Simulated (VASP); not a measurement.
Method: MS2 meta-GGA, VASP's PBE PAW potentials (set 64) (plane waves; VASP).

A VASP calculation is set up with these files.

### INCAR
```
IBRION  =  2   # conjugate gradients
SYSTEM  =  ZnF2
LCHARG  =  .False.
NELM  =  100
LWAVE  =  .False.
ALGO  =  Normal
ENCUT  =  520   # plane-wave cut-off (eV)
ISMEAR  =  0
ISIF  =  4   # ions and shape, fixed volume
LREAL  =  .False.
PREC  =  Accurate
EDIFFG  =  -0.01
LMAXMIX  =  4   # l cut-off of mixed one-centre charges
LMIXTAU  =  .True.
METAGGA  =  MS2
SIGMA  =  0.05
EDIFF  =  1E-7   # SCF stop (eV)
LASPH  =  .True.   # aspherical one-centre terms
NSW  =  30   # most ionic steps
```

POSCAR:
```
ZnF2
1.0
  4.8167322139   0.0000000000   0.0000000000
  0.0000000000   4.8167322139   0.0000000000
  0.0000000000   0.0000000000   3.1961198704
Zn F
2 4
Cartesian
  0.0000000000   0.0000000000   0.0000000000
  2.4083661069   2.4083661069   1.5980599352
  1.4612929949   1.4612929949   3.1961198704
  3.8696591019   0.9470731120   1.5980599352
  0.9470731120   3.8696591019   1.5980599352
  3.3554392190   3.3554392190   0.0000000000
```

KPOINTS:
```
Automatic mesh
0
Gamma
5 5 7
0 0 0
```

POTCAR, in this order: Zn F (PBE.64 set). Program: vasp_std.

The resulting files:

### OSZICAR
```
...
DAV:  19    -0.362567365728E+02    0.16762E-05   -0.10708E-05  1614   0.280E-02    0.174E-02
DAV:  20    -0.362567020212E+02    0.34552E-04   -0.43868E-06  2181   0.402E-02    0.797E-03
DAV:  21    -0.362566964721E+02    0.55491E-05   -0.14049E-06  1628   0.107E-02    0.502E-03
DAV:  22    -0.362567026922E+02   -0.62201E-05   -0.24543E-07  1003   0.466E-03    0.387E-03
DAV:  23    -0.362567041659E+02   -0.14737E-05   -0.58496E-07  2001   0.114E-02    0.162E-03
DAV:  24    -0.362567077179E+02   -0.35520E-05   -0.19892E-07  1074   0.425E-03    0.848E-04
DAV:  25    -0.362567084412E+02   -0.72337E-06   -0.67562E-09   828   0.780E-04    0.812E-04
DAV:  26    -0.362567103852E+02   -0.19440E-05   -0.79597E-09   828   0.807E-04    0.537E-04
DAV:  27    -0.362567127940E+02   -0.24088E-05   -0.10789E-08   800   0.854E-04    0.226E-04
DAV:  28    -0.362567132686E+02   -0.47458E-06   -0.12061E-09   821   0.400E-04    0.159E-04
DAV:  29    -0.362567139037E+02   -0.63513E-06   -0.15741E-09   821   0.421E-04    0.868E-05
DAV:  30    -0.362567139426E+02   -0.38945E-07   -0.77937E-10   786   0.587E-04
   1 F= -.36256714E+02 E0= -.36256714E+02  d E =-.362567E+02
       N       E                     dE             d eps       ncg     rms          rms(c)
DAV:   1    -0.362551912523E+02    0.15227E-02   -0.81758E-01  1488   0.695E+00    0.392E-01
DAV:   2    -0.362579088456E+02   -0.27176E-02   -0.59551E-02  1488   0.192E+00    0.217E-01
DAV:   3    -0.362589480238E+02   -0.10392E-02   -0.39427E-03  1670   0.596E-01    0.110E-01
DAV:   4    -0.362589657146E+02   -0.17691E-04   -0.22938E-03  1488   0.473E-01    0.198E-02
DAV:   5    -0.362592323272E+02   -0.26661E-03   -0.96686E-04  1488   0.291E-01    0.122E-02
DAV:   6    -0.362592360999E+02   -0.37727E-05   -0.68667E-05  1663   0.936E-02    0.655E-03
DAV:   7    -0.362592316397E+02    0.44602E-05   -0.53788E-05  1502   0.882E-02    0.300E-03
DAV:   8    -0.362592124567E+02    0.19183E-04   -0.22832E-05  1488   0.580E-02    0.792E-04
DAV:   9    -0.362592121244E+02    0.33227E-06   -0.17562E-06  1663   0.159E-02    0.522E-04
DAV:  10    -0.362592113060E+02    0.81837E-06   -0.36889E-07  1239   0.720E-03    0.212E-04
DAV:  11    -0.362592113503E+02   -0.44231E-07   -0.60787E-08   933   0.356E-03
   2 F= -.36259211E+02 E0= -.36259211E+02  d E =-.249741E-02
       N       E                     dE             d eps       ncg     rms          rms(c)
DAV:   1    -0.362343894232E+02    0.24822E-01   -0.73748E+00  1488   0.209E+01    0.119E+00
DAV:   2    -0.362495663367E+02   -0.15177E-01   -0.53244E-01  1488   0.582E+00    0.650E-01
DAV:   3    -0.362613908238E+02   -0.11824E-01   -0.37213E-02  1642   0.191E+00    0.332E-01
DAV:   4    -0.362617136352E+02   -0.32281E-03   -0.20688E-02  1488   0.141E+00    0.655E-02
DAV:   5    -0.362636559976E+02   -0.19424E-02   -0.81519E-03  1488   0.860E-01    0.398E-02
DAV:   6    -0.362636928597E+02   -0.36862E-04   -0.45467E-04  1712   0.246E-01    0.231E-02
DAV:   7    -0.362636604123E+02    0.32447E-04   -0.45107E-04  1509   0.240E-01    0.128E-02
DAV:   8    -0.362635909492E+02    0.69463E-04   -0.26193E-04  1495   0.187E-01    0.295E-03
DAV:   9    -0.362635763242E+02    0.14625E-04   -0.26760E-05  1572   0.658E-02    0.176E-03
DAV:  10    -0.362635747332E+02    0.15911E-05   -0.21416E-06  1853   0.193E-02    0.619E-04
DAV:  11    -0.362635767519E+02   -0.20187E-05   -0.59039E-07  1563   0.106E-02    0.376E-04
DAV:  12    -0.362635768698E+02   -0.11797E-06   -0.26941E-07  1142   0.697E-03    0.246E-04
DAV:  13    -0.362635776937E+02   -0.82386E-06   -0.48378E-08   898   0.249E-03    0.114E-04
DAV:  14    -0.362635774993E+02    0.19436E-06   -0.43238E-09   744   0.806E-04    0.724E-05
DAV:  15    -0.362635771678E+02    0.33156E-06   -0.92442E-10   744   0.465E-04    0.460E-05
DAV:  16    -0.362635771349E+02    0.32863E-07   -0.35433E-10   744   0.236E-04
   3 F= -.36263577E+02 E0= -.36263577E+02  d E =-.686319E-02
       N       E                     dE             d eps       ncg     rms          rms(c)
DAV:   1    -0.362632709260E+02    0.30624E-03   -0.75837E-02  1488   0.212E+00    0.120E-01
DAV:   2    -0.362635817653E+02   -0.31084E-03   -0.55262E-03  1488   0.582E-01    0.664E-02
DAV:   3    -0.362637097073E+02   -0.12794E-03   -0.35953E-04  1649   0.176E-01    0.337E-02
DAV:   4    -0.362637519660E+02   -0.42259E-04   -0.21898E-04  1488   0.145E-01    0.595E-03
DAV:   5    -0.362637739960E+02   -0.22030E-04   -0.93946E-05  1488   0.911E-02    0.369E-03
DAV:   6    -0.362637696016E+02    0.43945E-05   -0.72935E-06  1656   0.321E-02    0.169E-03
DAV:   7    -0.362637685239E+02    0.10777E-05   -0.54713E-06  1488   0.295E-02    0.711E-04
DAV:   8    -0.362637663771E+02    0.21468E-05   -0.16082E-06  1502   0.158E-02    0.236E-04
DAV:   9    -0.362637660301E+02    0.34698E-06   -0.73751E-08   898   0.326E-03    0.138E-04
DAV:  10    -0.362637660033E+02    0.26822E-07   -0.21873E-08   744   0.174E-03
   4 F= -.36263766E+02 E0= -.36263766E+02  d E =-.705206E-02
       N       E                     dE             d eps       ncg     rms          rms(c)
DAV:   1    -0.362645509042E+02   -0.78487E-03   -0.68816E-02  1509   0.207E+00    0.227E-01
DAV:   2    -0.362638078486E+02    0.74306E-03   -0.27658E-03  1544   0.602E-01    0.137E-01
DAV:   3    -0.362637856314E+02    0.22217E-04   -0.17012E-03  1562   0.428E-01    0.241E-02
DAV:   4    -0.362641103227E+02   -0.32469E-03   -0.72870E-04  1488   0.247E-01    0.834E-03
DAV:   5    -0.362641049344E+02    0.53883E-05   -0.98808E-05  1572   0.951E-02    0.641E-03
DAV:   6    -0.362640968551E+02    0.80793E-05   -0.10672E-05  1614   0.359E-02    0.221E-03
DAV:   7    -0.362640999379E+02   -0.30829E-05   -0.38617E-06  1727   0.256E-02    0.897E-04
DAV:   8    -0.362640981071E+02    0.18308E-05   -0.18352E-06  1592   0.168E-02    0.503E-04
DAV:   9    -0.362640967799E+02    0.13273E-05   -0.12334E-07  1010   0.437E-03    0.152E-04
DAV:  10    -0.362640969100E+02   -0.13010E-06   -0.61756E-08   793   0.345E-03    0.106E-04
DAV:  11    -0.362640964435E+02    0.46652E-06   -0.13275E-08   744   0.144E-03    0.699E-05
DAV:  12    -0.362640963424E+02    0.10104E-06   -0.15829E-09   744   0.463E-04    0.433E-05
DAV:  13    -0.362640961510E+02    0.19144E-06   -0.39317E-10   744   0.303E-04    0.232E-05
DAV:  14    -0.362640962537E+02   -0.10268E-06   -0.19260E-10   744   0.219E-04    0.139E-05
DAV:  15    -0.362640962593E+02   -0.56161E-08   -0.32058E-11   744   0.859E-05
   5 F= -.36264096E+02 E0= -.36264096E+02  d E =-.330256E-03
       N       E                     dE             d eps       ncg     rms          rms(c)
DAV:   1    -0.362658360646E+02   -0.17398E-02   -0.19245E-01  1509   0.345E+00    0.379E-01
DAV:   2    -0.362637702262E+02    0.20658E-02   -0.77378E-03  1544   0.101E+00    0.229E-01
DAV:   3    -0.362635100740E+02    0.26015E-03   -0.47524E-03  1554   0.717E-01    0.406E-02
DAV:   4    -0.362644078431E+02   -0.89777E-03   -0.20206E-03  1488   0.413E-01    0.139E-02
DAV:   5    -0.362644272949E+02   -0.19452E-04   -0.28024E-04  1572   0.160E-01    0.108E-02
DAV:   6    -0.362644166547E+02    0.10640E-04   -0.31604E-05  1614   0.615E-02    0.374E-03
DAV:   7    -0.362644241480E+02   -0.74933E-05   -0.10497E-05  1721   0.425E-02    0.153E-03
DAV:   8    -0.362644194021E+02    0.47459E-05   -0.54197E-06  1592   0.289E-02    0.832E-04
DAV:   9    -0.362644172571E+02    0.21449E-05   -0.43358E-07  1584   0.793E-03    0.254E-04
DAV:  10    -0.362644169053E+02    0.35188E-06   -0.23234E-07  1154   0.610E-03    0.131E-04
DAV:  11    -0.362644165931E+02    0.31212E-06   -0.39936E-08   744   0.272E-03    0.122E-04
DAV:  12    -0.362644161951E+02    0.39801E-06   -0.56957E-09   744   0.884E-04    0.917E-05
DAV:  13    -0.362644162973E+02   -0.10217E-06   -0.19077E-09   744   0.606E-04    0.352E-05
DAV:  14    -0.362644161860E+02    0.11128E-06   -0.43353E-10   744   0.359E-04    0.283E-05
DAV:  15    -0.362644162716E+02   -0.85569E-07   -0.18253E-10   744   0.152E-04
   6 F= -.36264416E+02 E0= -.36264416E+02  d E =-.650268E-03
```

OUTCAR:
```
------------------------ aborting loop because EDIFF is reached ----------------------------------------
  FORCE on cell =-STRESS in cart. coord.  units (eV):
  Direction    XX          YY          ZZ          XY          YZ          ZX
  --------------------------------------------------------------------------------------
  Total       -2.5940409     -2.5940409     -2.6003749      0.0000000      0.0000000      0.0000000
  in kB      -56.0478983    -56.0478983    -56.1847533      0.0000000      0.0000000      0.0000000
  external PRESSURE =     -56.0935167 kB  Pullay stress =       0.0000000 kB
  volume of cell :       74.15
      direct lattice vectors                 reciprocal lattice vectors
     4.847925275 -0.000000000  0.000000000     0.206273806 -0.000000000  0.000000000
     0.000000000  4.847925275  0.000000000     0.000000000  0.206273806  0.000000000
     0.000000000  0.000000000  3.155122529     0.000000000  0.000000000  0.316944902
 POSITION                                       TOTAL-FORCE (eV/Angst)
 -----------------------------------------------------------------------------------
      0.00000      4.84793      0.00000         0.000000      0.000000      0.000000
      2.42396      2.42396      1.57756         0.000000      0.000000      0.000000
      1.48270      1.48270      0.00000        -0.000228     -0.000228      0.000000
      3.90666      0.94126      1.57756        -0.000228      0.000228      0.000000
      0.94126      3.90666      1.57756         0.000228     -0.000228      0.000000
      3.36523      3.36523      0.00000         0.000228      0.000228      0.000000
 -----------------------------------------------------------------------------------
    total drift:                                0.000000      0.000000     -0.000000
  FREE ENERGIE OF THE ION-ELECTRON SYSTEM (eV)
  ---------------------------------------------------
  free  energy   TOTEN  =       -36.2644162716 eV

  energy  without entropy=      -36.2644162716  energy(sigma->0) =      -36.26441627

 reached required accuracy - stopping structural energy minimisation
```
(Selected blocks of OUTCAR.)

File CONTCAR:
```
ZnF2
   1.00000000000000
     4.8479252753541431   -0.0000000000000000    0.0000000000000000
     0.0000000000000000    4.8479252753541431    0.0000000000000000
     0.0000000000000000    0.0000000000000000    3.1551225291165954
  Zn              F
     2     4
Direct
     0.0000000000000000    1.0000000000000000    0.0000000000000000
     0.5000000000000000    0.5000000000000000    0.5000000000000000
     0.3058417193894887    0.3058417193894887    0.0000000000000000
     0.8058417193894886    0.1941582806105113    0.5000000000000000
     0.1941582806105113    0.8058417193894886    0.5000000000000000
     0.6941582806105114    0.6941582806105114    0.0000000000000000
```

The compound is ZnF2 in the rutile structure. This cell is one point of a volume scan, at 1.06 of the reference volume. Symmetry was kept, so distortions that lower it aren't found.
